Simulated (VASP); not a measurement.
Level of theory: PBEsol GGA, VASP's PBE PAW potentials (set 64) (plane waves; VASP).

VASP ran on this input.

**KPOINTS**
```
Automatic mesh
0
Gamma
7 7 7
0 0 0
```

File POSCAR:
```
TiSi2
1
    0.0000000000     4.2089240000     4.3575360000
    2.4425570000     0.0000000000     4.3575360000
    2.4425570000     4.2089240000     0.0000000000
Ti Si
2 4
Direct
  0.5000000000   0.5000000000   0.5000000000
  0.7500000000   0.7500000000   0.7500000000
  0.8374300000   0.1625700000   0.8374300000
  0.1625700000   0.8374300000   0.1625700000
  0.4125700000   0.0874300000   0.4125700000
  0.0874300000   0.4125700000   0.0874300000
```

INCAR:
```
SYSTEM = TiSi2
PREC = Accurate
ENCUT = 300
EDIFF = 1E-6
NELM = 100
ALGO = Normal
LREAL = .FALSE.
LASPH = .TRUE.
ISMEAR = 0
SIGMA = 0.2
GGA = PS
LMAXMIX = 4
LWAVE = .FALSE.
LCHARG = .FALSE.
ISIF = 2
```

POTCAR, in this order: Ti_sv Si (PBE.64 set). Program: vasp_std.

Output

File OUTCAR:
```
 ion  position               nearest neighbor table
   1  0.500  0.500  0.500-   6 2.60   5 2.60   6 2.60   5 2.60   4 2.80   4 2.80   3 2.80   3 2.80
                             4 2.84   3 2.84
   2  0.750  0.750  0.750-   3 2.60   4 2.60   3 2.60   4 2.60   6 2.80   5 2.80   6 2.80   5 2.80
                             6 2.84   5 2.84
   3  0.837  0.163  0.837-   5 2.58   5 2.58   2 2.60   2 2.60   4 2.74   1 2.80   1 2.80   1 2.84
                             4 2.85   4 2.85
   4  0.163  0.837  0.163-   6 2.58   6 2.58   2 2.60   2 2.60   3 2.74   1 2.80   1 2.80   1 2.84
                             3 2.85   3 2.85
   5  0.413  0.087  0.413-   3 2.58   3 2.58   1 2.60   1 2.60   6 2.74   2 2.80   2 2.80   2 2.84
                             6 2.85   6 2.85
   6  0.087  0.413  0.087-   4 2.58   4 2.58   1 2.60   1 2.60   5 2.74   2 2.80   2 2.80   2 2.84
                             5 2.85   5 2.85
  LATTYP: Found a face centered orthorhombic cell.
 ALAT       =     4.8851140000
 B/A-ratio  =     1.7231630623
 C/A-ratio  =     1.7840058594
 Subroutine PRICEL returns:
 Original cell was already a primitive cell.
 Subroutine GETGRP returns: Found  8 space group operations
The static configuration has the point symmetry D_2 .
 The point group associated with its full space group is D_2h.
The dynamic configuration has the point symmetry D_2 .
 Subroutine INISYM returns: Found  8 space group operations
 Subroutine IBZKPT returns following result:
 Found     64 irreducible k-points:

 Following reciprocal coordinates:
            Coordinates               Weight
  0.000000  0.000000  0.000000      1.000000
  0.142857  0.000000 -0.000000      8.000000
  0.285714  0.000000  0.000000      8.000000
  0.428571  0.000000 -0.000000      8.000000
  0.142857  0.142857  0.000000      2.000000
  0.285714  0.142857  0.000000      8.000000
  0.428571  0.142857  0.000000      8.000000
 -0.428571  0.142857  0.000000      8.000000
 -0.285714  0.142857  0.000000      8.000000
 -0.142857  0.142857  0.000000      4.000000
  0.285714  0.285714  0.000000      2.000000
...
```

OSZICAR:
```
       N       E                     dE             d eps       ncg     rms          rms(c)
DAV:   1     0.287283412297E+03    0.28728E+03   -0.14420E+04  3080   0.121E+03
DAV:   2    -0.712811913886E+01   -0.29441E+03   -0.29168E+03  3152   0.391E+02
DAV:   3    -0.450294758029E+02   -0.37901E+02   -0.37450E+02  5664   0.116E+02
DAV:   4    -0.473893117252E+02   -0.23598E+01   -0.23551E+01  4136   0.269E+01
DAV:   5    -0.475383516626E+02   -0.14904E+00   -0.14903E+00  4896   0.605E+00    0.177E+01
DAV:   6    -0.444132240827E+02    0.31251E+01   -0.51671E+01  4448   0.498E+01    0.738E+00
DAV:   7    -0.435614308483E+02    0.85179E+00   -0.11885E+01  4264   0.229E+01    0.470E+00
DAV:   8    -0.434656288156E+02    0.95802E-01   -0.13145E+00  4328   0.868E+00    0.134E+00
DAV:   9    -0.434418337757E+02    0.23795E-01   -0.28577E-01  4400   0.412E+00    0.451E-01
DAV:  10    -0.434413217453E+02    0.51203E-03   -0.69164E-03  4128   0.580E-01    0.164E-01
DAV:  11    -0.434412334682E+02    0.88277E-04   -0.40503E-03  4504   0.444E-01    0.109E-01
DAV:  12    -0.434411515236E+02    0.81945E-04   -0.10755E-03  4528   0.232E-01    0.140E-02
DAV:  13    -0.434411515098E+02    0.13851E-07   -0.45143E-05  4536   0.547E-02    0.882E-03
DAV:  14    -0.434411495281E+02    0.19817E-05   -0.87172E-07  3016   0.734E-03    0.390E-03
DAV:  15    -0.434411487107E+02    0.81739E-06   -0.10715E-06  2928   0.644E-03
   1 F= -.43441149E+02 E0= -.43414365E+02  d E =-.535670E-01
```

**OUTCAR**
```
------------------------ aborting loop because EDIFF is reached ----------------------------------------
  FORCE on cell =-STRESS in cart. coord.  units (eV):
  Direction    XX          YY          ZZ          XY          YZ          ZX
  --------------------------------------------------------------------------------------
  Total       -5.6693879     -5.5916497     -6.1493638      0.0000000      0.0000000      0.0000000
  in kB     -101.3817960    -99.9916583   -109.9648785      0.0000000      0.0000000      0.0000000
  external PRESSURE =    -103.7794443 kB  Pullay stress =       0.0000000 kB
  volume of cell :       89.60
      direct lattice vectors                 reciprocal lattice vectors
     0.000000000  4.208924000  4.357536000    -0.204703514  0.118795208  0.114743745
     2.442557000  0.000000000  4.357536000     0.204703514 -0.118795208  0.114743745
     2.442557000  4.208924000  0.000000000     0.204703514  0.118795208 -0.114743745
 POSITION                                       TOTAL-FORCE (eV/Angst)
 -----------------------------------------------------------------------------------
      2.44256      4.20892      4.35754        -0.000000      0.000000     -0.000000
      3.66384      6.31339      6.53630         0.000000      0.000000      0.000000
      2.44256      7.04936      4.35754        -0.000000     -0.008771      0.000000
      2.44256      1.36849      4.35754        -0.000000      0.008771      0.000000
      1.22128      3.47295      2.17877         0.000000      0.008771      0.000000
      1.22128      0.73597      2.17877         0.000000     -0.008771      0.000000
 -----------------------------------------------------------------------------------
    total drift:                                0.000000      0.000000      0.000000
  FREE ENERGIE OF THE ION-ELECTRON SYSTEM (eV)
  ---------------------------------------------------
  free  energy   TOTEN  =       -43.4411487107 eV

  energy  without entropy=      -43.3875816838  energy(sigma->0) =      -43.41436520
```
(Selected blocks of OUTCAR.)

At this cut-off the stress carries a Pulay error, which pulls relaxed volumes low.

The structure comes from a computed database's TiSi2 entry; how it stands against other phases isn't given here. The cell was scaled up from that entry's and not relaxed, so the large negative pressure comes in good part from this stretch. The run is one of a series of settings (GGA = PS against the base run), some of them coarse on purpose.
